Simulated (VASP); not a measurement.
A convergence study with VASP on Ag (fcc): one setting is varied, all else stays as given below, so the limit is that of these other settings.

```
Ag
1.0
    0.00000     2.04500     2.04500
    2.04500     0.00000     2.04500
    2.04500     2.04500     0.00000
Ag
1
Direct
  0.00000   0.00000   0.00000
```

Computed with LDA (Ceperley-Alder, Perdew-Zunger), VASP's LDA PAW potentials (set 64) (plane waves; VASP 6.6.1). The tightest run used: 550 eV cut-off, 25×25×25 Γ-centred mesh, tetrahedra with Blöchl corrections, potentials Ag.

| setting | E (eV/atom) | pressure (GPa) | irreducible k-points |
|---|---|---|---|
| 3×3×3 mesh | -4.1045 | -11.05 | 4 |
| 4×4×4 mesh | -3.6572 | -7.11 | 8 |
| 5×5×5 mesh | -3.7965 | -8.02 | 10 |
| 6×6×6 mesh | -3.7491 | -7.69 | 16 |
| 7×7×7 mesh | -3.7660 | -7.68 | 20 |
| 8×8×8 mesh | -3.7543 | -7.64 | 29 |
| 9×9×9 mesh | -3.7607 | -7.60 | 35 |

Task: These are the cheaper rows. Estimate the results at 25×25×25 mesh, and how far the last row shown lies from them.

Result: 
```csv
quantity,tightest run,last row shown is off by
E (eV/atom),-3.7554,-0.0053
pressure (GPa),-7.52,-0.07
```

The compound is Ag in the fcc structure. The cell was not relaxed at this level.
